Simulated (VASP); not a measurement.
# MgZn3O4 (P1) in VASP: single point with PBEsol

Aim: the single point of MgZn3O4 with PBEsol.

All numbers are computed with VASP 6.6.1; they aren't measurements. Logs are shortened: lines on timing, memory, paths and dates and some standing lists are left out, and cuts for length are marked.

## 1. The cell of the first run

The typed cell holds 64 atoms: a = 8.507 Å, b = 8.507 Å, c = 8.507 Å, α = 90.00°, β = 90.00°, γ = 90.00°.

## 2. Single point, PBEsol

INCAR

```
SYSTEM = MgZn3O4
PREC = Accurate ; ENCUT = 520
EDIFF = 1E-7 ; ISMEAR = -1
SIGMA = 0.05 ; LREAL = Auto
LASPH = .True. ; NELM = 60
ALGO = Normal ; ISIF = 2
LWAVE = .False. ; LCHARG = .False.
GGA = PS ; NBANDS = 286
ISYM = 0
```

KPOINTS

```
Automatic mesh
0
Gamma
  1 1 1
  0.25 0.25 0.25
```

POSCAR

```
MgZn3O4
1.0
    8.5072187085      0.0000000000      0.0000000000
    0.0000000000      8.5072187085      0.0000000000
    0.0000000000      0.0000000000      8.5072187085
O Mg Zn
32 8 24
Direct
    0.2475940000      0.9979600000      0.0026890000
    0.2499280000      0.9999740000      0.4990810000
    0.2502260000      0.5030370000      0.0002180000
    0.2500760000      0.5004830000      0.5003550000
    0.7518050000      0.0004710000      0.0004010000
    0.7503710000      0.9999940000      0.5003600000
    0.7506710000      0.5005470000      0.0000270000
    0.7508020000      0.5007380000      0.5002730000
    0.0004260000      0.2503500000      0.0002080000
    0.0005590000      0.2503000000      0.5003360000
    0.0026110000      0.7506010000      0.0000160000
    0.0007270000      0.7504880000      0.5002710000
    0.5000030000      0.2521920000      0.0025190000
    0.4997820000      0.2502830000      0.4990680000
    0.4982070000      0.7483850000      0.9998680000
    0.5001210000      0.7499720000      0.5002200000
    0.0017630000      0.0005310000      0.2484830000
    0.9999930000      0.0008130000      0.7520210000
    0.9982150000      0.5002280000      0.2479740000
    0.9982650000      0.5001170000      0.7522710000
    0.4983190000      0.0023660000      0.2505260000
    0.5003010000      0.0006080000      0.7505410000
    0.5027060000      0.4976220000      0.2480020000
    0.5027270000      0.5002220000      0.7522240000
    0.2522400000      0.2483680000      0.2508160000
    0.2506480000      0.2503940000      0.7504760000
    0.2507330000      0.7522120000      0.2487920000
    0.2505080000      0.7505520000      0.7514880000
    0.7482170000      0.2522030000      0.2511990000
    0.7501950000      0.2521040000      0.7496660000
    0.7498180000      0.7488000000      0.2503520000
    0.7502480000      0.7489050000      0.7497820000
    0.9992330000      0.0009300000      0.9998930000
    0.0008820000      0.4999300000      0.0001300000
    0.5000350000      0.5001330000      0.9998880000
    0.2507720000      0.7506750000      0.9996930000
    0.2498990000      0.0001540000      0.2516070000
    0.7508160000      0.5009270000      0.2512420000
    0.7504690000      0.5004050000      0.7491390000
    0.5003120000      0.2497760000      0.2510780000
    0.0002010000      0.0002700000      0.5005600000
    0.0006660000      0.5003850000      0.5002610000
    0.4999760000      0.0004650000      0.0006610000
    0.5003150000      0.0000790000      0.5006350000
    0.5003060000      0.5001380000      0.5001500000
    0.2503850000      0.2498700000      0.0006460000
    0.2502410000      0.2502400000      0.5006920000
    0.2503970000      0.7502420000      0.5005200000
    0.7500290000      0.2508940000      0.0004340000
    0.7504170000      0.2500210000      0.5003650000
    0.7503540000      0.7499420000      0.0000670000
    0.7505410000      0.7505890000      0.5002200000
    0.2501250000      0.0004470000      0.7504700000
    0.2505680000      0.5004010000      0.2503130000
    0.2505670000      0.5003460000      0.7502370000
    0.7502010000      0.0003700000      0.2504570000
    0.7501960000      0.0004890000      0.7503280000
    0.0001780000      0.2502710000      0.2505750000
    0.0003380000      0.2505190000      0.7502320000
    0.0006090000      0.7505080000      0.2499430000
    0.0004230000      0.7504100000      0.7502920000
    0.5005030000      0.2503220000      0.7503370000
    0.5001800000      0.7501280000      0.2501310000
    0.5005630000      0.7504840000      0.7500470000
```

Potentials or basis: VASP PAW PBE potentials, release 64 (O, Mg, Zn).

Command:

```
> cat potpaw_PBE.64/O/POTCAR potpaw_PBE.64/Mg/POTCAR potpaw_PBE.64/Zn/POTCAR > POTCAR
> mpirun -np 1 vasp_std > vasp.out
```

OUTCAR:

```text
SYSTEM = MgZn3O4
   PREC = Accurate
   ENCUT = 520
   EDIFF = 1E-7
   ISMEAR = -1
   LREAL = Auto
   LASPH = .True.
   NELM = 60
   ISIF = 2
   GGA = PS
   ISYM = 0

 ion  position               nearest neighbor table
   1  0.248  0.998  0.003-  36 2.10  33 2.11  37 2.12  46 2.14  53 2.15  43 2.15
   2  0.250  1.000  0.499-  37 2.11  41 2.12  48 2.12  47 2.13  44 2.13  53 2.14
   3  0.250  0.503  0.000-  36 2.11  34 2.12  35 2.13  55 2.13  54 2.13  46 2.15
   4  0.250  0.500  0.500-  42 2.12  48 2.12  55 2.13  54 2.13  45 2.13  47 2.13
   5  0.752  0.000  0.000-  33 2.10  56 2.13  57 2.13  49 2.13  51 2.13  43 2.14
   6  0.750  1.000  0.500-  52 2.12  41 2.13  56 2.13  57 2.13  50 2.13  44 2.13
[... 76 lines left out ...]
  58  0.000  0.250  0.251-  17 2.12  10 2.12  19 2.13   9 2.13  29 2.14  25 2.14  50 3.01  42 3.01
                            37 3.01  56 3.01  41 3.01  38 3.01  33 3.01  34 3.01  46 3.01  47 3.01
  59  0.000  0.251  0.750-  20 2.12  18 2.12  10 2.13   9 2.13  30 2.13  26 2.13  33 3.00  34 3.00
                            47 3.00  39 3.01  50 3.01  42 3.01  53 3.01  41 3.01  55 3.01  57 3.01
  60  0.001  0.751  0.250-  11 2.13  17 2.13  27 2.13  19 2.13  12 2.13  31 2.13  37 3.00  38 3.00
                            54 3.01  51 3.01  56 3.01  52 3.01  48 3.01  41 3.01  34 3.01  36 3.01
  61  0.000  0.750  0.750-  11 2.12  12 2.13  28 2.13  32 2.13  20 2.13  18 2.13  41 3.01  53 3.01
                            48 3.01  36 3.01  51 3.01  52 3.01  39 3.01  42 3.01  33 3.01  55 3.01
  62  0.501  0.250  0.750-  30 2.12  22 2.12  26 2.13  24 2.13  14 2.14  13 2.15  35 3.00  57 3.00
                            49 3.01  50 3.01  47 3.01  44 3.01  55 3.01  45 3.01  39 3.01  43 3.01
  63  0.500  0.750  0.250-  27 2.12  31 2.12  16 2.13  15 2.13  21 2.15  23 2.15  54 3.00  43 3.01
                            38 3.01  36 3.01  45 3.01  48 3.01  51 3.01  35 3.01  56 3.01  37 3.01
  64  0.501  0.750  0.750-  32 2.12  16 2.13  15 2.13  28 2.13  22 2.13  24 2.13  44 3.00  36 3.00
                            57 3.01  48 3.01  52 3.01  51 3.01  39 3.01  55 3.01  35 3.01  45 3.01

IMPORTANT INFORMATION: All symmetrisations will be switched off!
NOSYMM: (Re-)initialisation of all symmetry stuff for point group C_1.

----------------------------------------------------------------------------------------

                                     Primitive cell

  volume of cell :     615.6910

  direct lattice vectors                    reciprocal lattice vectors
     8.507218708  0.000000000  0.000000000     0.117547231  0.000000000  0.000000000
     0.000000000  8.507218708  0.000000000     0.000000000  0.117547231  0.000000000
     0.000000000  0.000000000  8.507218708     0.000000000  0.000000000  0.117547231

  length of vectors
     8.507218708  8.507218708  8.507218708     0.117547231  0.117547231  0.117547231

  position of ions in fractional coordinates (direct lattice)
     0.247594000  0.997960000  0.002689000
     0.249928000  0.999974000  0.499081000
     0.250226000  0.503037000  0.000218000
     0.250076000  0.500483000  0.500355000
     0.751805000  0.000471000  0.000401000
     0.750371000  0.999994000  0.500360000
[... 56 lines left out ...]
     0.500180000  0.750128000  0.250131000
     0.500563000  0.750484000  0.750047000

  ion indices of the primitive-cell ions
   primitive index   ion index
                 1           1
                 2           2
                 3           3
                 4           4
                 5           5
                 6           6
[... 56 lines left out ...]
                63          63
                64          64

----------------------------------------------------------------------------------------

 KPOINTS: Automatic mesh

Automatic generation of k-mesh.
 Grid dimensions read from file:
 generate k-points for:    1    1    1

 Generating k-lattice:

  Cartesian coordinates                     Fractional coordinates (reciprocal lattice)
     0.117547231  0.000000000  0.000000000     1.000000000  0.000000000  0.000000000
     0.000000000  0.117547231  0.000000000     0.000000000  1.000000000  0.000000000
     0.000000000  0.000000000  0.117547231     0.000000000  0.000000000  1.000000000

  Length of vectors
     0.117547231  0.117547231  0.117547231

  Shift w.r.t. Gamma in fractional coordinates (k-lattice)
     0.250000000  0.250000000  0.250000000

 Subroutine IBZKPT returns following result:
 ===========================================

 Found      4 irreducible k-points:

 Following reciprocal coordinates:
            Coordinates               Weight
  0.250000  0.250000  0.250000      2.000000
 -0.250000  0.250000  0.250000      2.000000
 -0.250000 -0.250000  0.250000      2.000000
  0.250000 -0.250000  0.250000      2.000000
   k-points           NKPTS =      4   k-points in BZ     NKDIM =      4   number of bands    NBANDS=    286
   number of dos      NEDOS =    301   number of ions     NIONS =     64
   total plane-waves  NPLWV = 262144
   dimension x,y,z NGX =    64 NGY =   64 NGZ =   64
   dimension x,y,z NGXF=   128 NGYF=  128 NGZF=  128
   ions per type =              32   8  24
   NGX,Y,Z   is equivalent  to a cutoff of  12.51, 12.51, 12.51 a.u.
   NGXF,Y,Z  is equivalent  to a cutoff of  25.01, 25.01, 25.01 a.u.
 SYSTEM =  MgZn3O4
   PREC   = accura    normal or accurate (medium, high low for compatibility)
   ISTART =      0    job   : 0-new  1-cont  2-samecut
   ICHARG =      2    charge: 1-file 2-atom 10-const
   ISPIN  =      1    spin polarized calculation?
   LNONCOLLINEAR =      F non collinear calculations
   LSORBIT =      F    spin-orbit coupling
   LASPH  =      T    aspherical Exc in radial PAW
   ENCUT  =  520.0 eV  38.22 Ry    6.18 a.u.  15.82 15.82 15.82*2*pi/ulx,y,z
   NELM   =     60;   NELMIN=  2; NELMDL= -5     # of ELM steps
   EDIFF  = 0.1E-06   stopping-criterion for ELM
   LREAL  =      T    real-space projection
   EDIFFG = 0.1E-05   stopping-criterion for IOM
   NSW    =      0    number of steps for IOM
   IBRION =     -1    ionic relax: 0-MD 1-quasi-New 2-CG
   NFREE  =      0    steps in history (QN), initial steepest desc. (CG)
   ISIF   =      2    stress and relaxation
   ISYM   =      0    0-nonsym 1-usesym 2-fastsym
   POTIM  = 0.5000    time-step for ionic-motion
   TEBEG  =    0.0;   TEEND  =   0.0 temperature during run
   PSTRESS=    0.0 pullay stress
   NELECT =     496.0000    total number of electrons
   NUPDOWN=      -1.0000    fix difference up-down
   EMIN   =  10.00;   EMAX   =-10.00  energy-range for DOS
   EFERMI =   0.00;   METHOD = LEGACY
   ISMEAR =    -1;   SIGMA  =   0.05  broadening in eV -4-tet -1-fermi 0-gaus
   EFERMI_NEDOS =   21; number of points for ismear=-14 and -15
   IALGO  =     38    algorithm
   IMIX   =      4    mixing-type and parameters
     AMIX     =   0.40;   BMIX     =  1.00
     AMIX_MAG =   1.60;   BMIX_MAG =  1.00
  volume/ion in A,a.u.               =       9.62        64.92
  Fermi-wavevector in a.u.,A,eV,Ry     =   1.523285  2.878591 31.570915  2.320397
  Thomas-Fermi vector in A             =   2.631749
   LORBIT       =      0    0 simple, 1 ext, 2 COOP (PROOUT), +10 PAW based schemes
   GGA     = PS    functional components
   LHFCALC =     F    Hartree Fock is set to
   AEXX    =    0.0000 exact exchange contribution
   IVDW    =     0    specifies the selected vdW correction
   LEPSILON=     F    determine dielectric tensor
   LRPA    =     F    only Hartree local field effects (RPA)
 non-spin polarized calculation
  energy-cutoff  :      520.00
  volume of cell :      615.69
 maximum number of plane-waves:     16608
   NGX = 31   NGY = 31   NGZ = 31

 number of electron     496.0000757 magnetization

 Free energy of the ion-electron system (eV)
  ---------------------------------------------------
  ext. energy  EPLUGINS =         0.00000000
  ---------------------------------------------------
  free energy    TOTEN  =      -328.00896851 eV

  energy without entropy =     -328.00896851  energy(sigma->0) =     -328.00896851

 E-fermi :   4.1030     XC(G=0): -12.2789

 val. band max:        2.8487598298   @ k =   0.2500   0.2500   0.2500
 cond. band min:       5.5745473991   @ k =   0.2500   0.2500   0.2500
 fundamental gap:      2.7257875692
 Fermi energy:         4.1029842496

 k-point     1 :       0.2500    0.2500    0.2500
  band No.  band energies     occupation
      1     -15.3655      2.00000
      2     -14.9904      2.00000
      3     -14.9537      2.00000
      4     -14.8996      2.00000
      5     -14.6368      2.00000
      6     -14.6215      2.00000
[... 252 lines left out ...]
    259       8.6901      0.00000
    260       8.7319      0.00000

 k-point     2 :      -0.2500    0.2500    0.2500
  band No.  band energies     occupation
      1     -15.3659      2.00000
      2     -14.9814      2.00000
      3     -14.9448      2.00000
      4     -14.9218      2.00000
      5     -14.6335      2.00000
      6     -14.6092      2.00000
[... 252 lines left out ...]
    259       8.6971      0.00000
    260       8.8050      0.00000

 k-point     3 :      -0.2500   -0.2500    0.2500
  band No.  band energies     occupation
      1     -15.3657      2.00000
      2     -14.9904      2.00000
      3     -14.9420      2.00000
      4     -14.9132      2.00000
      5     -14.6363      2.00000
      6     -14.6156      2.00000
[... 252 lines left out ...]
    259       8.6801      0.00000
    260       8.7526      0.00000

 k-point     4 :       0.2500   -0.2500    0.2500
  band No.  band energies     occupation
      1     -15.3657      2.00000
      2     -14.9912      2.00000
      3     -14.9360      2.00000
      4     -14.9187      2.00000
      5     -14.6455      2.00000
      6     -14.5960      2.00000
[... 252 lines left out ...]
    259       8.6888      0.00000
    260       8.7183      0.00000
 [bands above 260 left out]

------------------------ aborting loop because EDIFF is reached ----------------------------------------

  FORCE on cell =-STRESS in cart. coord.  units (eV):
  Direction    XX          YY          ZZ          XY          YZ          ZX
  --------------------------------------------------------------------------------------
  -------------------------------------------------------------------------------------
  Total        3.0349595      2.8674825      2.7826890      0.1503532      0.0218556      0.1211257
  in kB        7.8977010      7.4618851      7.2412320      0.3912554      0.0568735      0.3151984
  external PRESSURE =       7.5336061 kB  Pullay stress =       0.0000000 kB

 VOLUME and BASIS-vectors are now :
 -----------------------------------------------------------------------------
  energy-cutoff  :      520.00
  volume of cell :      615.69
      direct lattice vectors                 reciprocal lattice vectors
     8.507218708  0.000000000  0.000000000     0.117547231  0.000000000  0.000000000
     0.000000000  8.507218708  0.000000000     0.000000000  0.117547231  0.000000000
     0.000000000  0.000000000  8.507218708     0.000000000  0.000000000  0.117547231

 POSITION                                       TOTAL-FORCE (eV/Angst)
 -----------------------------------------------------------------------------------
      2.10634      8.48986      0.02288        -0.048582     -0.049229      0.062010
      2.12619      8.50700      4.24579         0.005178      0.010486     -0.041743
      2.12873      4.27945      0.00185        -0.000044      0.029748     -0.000674
      2.12745      4.25772      4.25663         0.007895     -0.001056     -0.003962
      6.39577      0.00401      0.00341         0.034114     -0.009481     -0.001310
      6.38357      8.50717      4.25667         0.001951      0.008768     -0.001609
[... 56 lines left out ...]
      4.25514      6.38150      2.12792         0.005164      0.001239      0.000455
      4.25840      6.38453      6.38081        -0.005329     -0.005650      0.004142
 -----------------------------------------------------------------------------------
    total drift:                               -0.047083     -0.040487     -0.035018

  FREE ENERGIE OF THE ION-ELECTRON SYSTEM (eV)
  ---------------------------------------------------
  free  energy   TOTEN  =      -328.0089685099 eV

  energy  without entropy=     -328.0089685098  energy(sigma->0) =     -328.00896851
```

Wall time 62 min (1 thread of Intel Xeon 8259CL, shared host); peak memory 0.87 GiB.

Results:

| Item | Value |
| --- | --- |
| Free energy | -328.0090 eV |
| Pressure | 0.8 GPa |
| Largest force | 0.093 eV/Å |
| Band gap on the k mesh | 2.73 eV |

Forces on the atoms (eV/Å):
```
O   -0.049 -0.049  0.062
O    0.005  0.010 -0.042
O    0.000  0.030 -0.001
O    0.008 -0.001 -0.004
O    0.034 -0.009 -0.001
O    0.002  0.009 -0.002
O   -0.004 -0.003  0.000
O   -0.011 -0.009  0.004
O    0.004  0.001  0.012
O    0.001 -0.002  0.002
O    0.051 -0.006 -0.002
O   -0.008 -0.006 -0.002
O   -0.004  0.043  0.042
O    0.019  0.001 -0.050
O   -0.040 -0.037  0.019
O    0.001  0.007 -0.001
O    0.053  0.004 -0.054
O    0.000 -0.007  0.041
O   -0.035  0.002 -0.036
O   -0.053  0.010  0.047
O   -0.054  0.051  0.002
O    0.000  0.001  0.007
O    0.064 -0.046 -0.048
O    0.049 -0.010  0.040
O    0.055 -0.054 -0.001
O   -0.002 -0.003 -0.002
O    0.001  0.048 -0.057
O    0.001 -0.006  0.043
O   -0.051  0.053 -0.009
O   -0.010  0.042  0.004
O    0.010 -0.031  0.006
O    0.007 -0.049  0.008
Mg   0.002 -0.006  0.002
Mg   0.001  0.002  0.000
Mg   0.000  0.006  0.000
Mg  -0.008  0.008  0.004
Mg   0.004  0.002 -0.008
Mg  -0.005 -0.007  0.003
Mg   0.002  0.004 -0.004
Mg   0.003  0.007  0.001
Zn  -0.002  0.000 -0.003
Zn  -0.008  0.004  0.000
Zn  -0.002 -0.011 -0.006
Zn  -0.006  0.001 -0.004
Zn   0.006  0.005  0.000
Zn  -0.005  0.003  0.004
Zn   0.000 -0.001 -0.005
Zn  -0.001  0.004 -0.005
Zn   0.002  0.006  0.005
Zn  -0.006  0.011 -0.001
Zn   0.002  0.003  0.001
Zn  -0.005 -0.002 -0.001
Zn   0.002 -0.003  0.006
Zn   0.000 -0.007 -0.010
Zn  -0.006  0.003  0.007
Zn  -0.002 -0.004 -0.005
Zn  -0.005 -0.003  0.001
Zn   0.005  0.002 -0.010
Zn   0.000 -0.003 -0.002
Zn  -0.004  0.000 -0.003
Zn  -0.002 -0.001  0.003
Zn  -0.007 -0.001  0.003
Zn   0.005  0.001  0.000
Zn  -0.005 -0.006  0.004
```

Caveat: the k points lie up to 0.74 Å⁻¹ apart; the PAW data sets were made with another functional, which shifts forces and pressure a little; a shifted mesh leaves out Γ, where band edges can lie.
